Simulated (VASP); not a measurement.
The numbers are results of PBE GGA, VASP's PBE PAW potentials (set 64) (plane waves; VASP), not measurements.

VASP ran on this input.

**KPOINTS**
```
Automatic mesh
0
Gamma
14 14 2
0 0 0
```

**INCAR**
```
ALGO = Normal
EDIFF = 1E-5
EDIFFG = -0.03
ENCUT = 400
GGA = PE
IBRION = 2
ISIF = 2
ISMEAR = 1
LASPH = .TRUE.
LCHARG = .FALSE.
LMAXMIX = 4
LREAL = Auto
LWAVE = .TRUE.
NELM = 100
NELMIN = 4
NSW = 40
PREC = Normal
SIGMA = 0.1
SYMPREC = 1E-4
SYSTEM = Rh, (111) planes slid
```

File POSCAR:
```
Rh, (111) planes slid
1
    2.6870060000     0.0000000000     0.0000000000
   -1.3435030000     2.3270150000     0.0000000000
    1.3435030000     0.7756720000    19.7453790000
Rh
9
Direct
 -0.0000670000  -0.0000330000   0.0001000000
  0.5925260000   0.2962630000   0.1112110000
  0.1851190000   0.5925590000   0.2223220000
  0.7777110000  -0.1111440000   0.3334330000
  0.3703040000   0.1851520000   0.4445440000
 -0.0371040000   0.4814480000   0.5556560000
  0.5554890000  -0.2222560000   0.6667670000
  0.1480810000   0.0740410000   0.7778780000
 -0.2593260000   0.3703370000   0.8889890000
```

POTCAR, in this order: Rh_pv (PBE.64 set). Program: vasp_std.

Problem. What will the output report for the number of irreducible k-points (NKPTS), largest plane-wave count, number of space-group operations, FFT grid (NGX, NGY, NGZ)?

Solution. 
| Item | Result |
|---|---|
| number of irreducible k-points (NKPTS) | 106 |
| largest plane-wave count | 2302 |
| number of space-group operations | 12 |
| FFT grid (NGX, NGY, NGZ) | 14 × 14 × 98 |

The cell is a supercell, built from Rh (fcc).
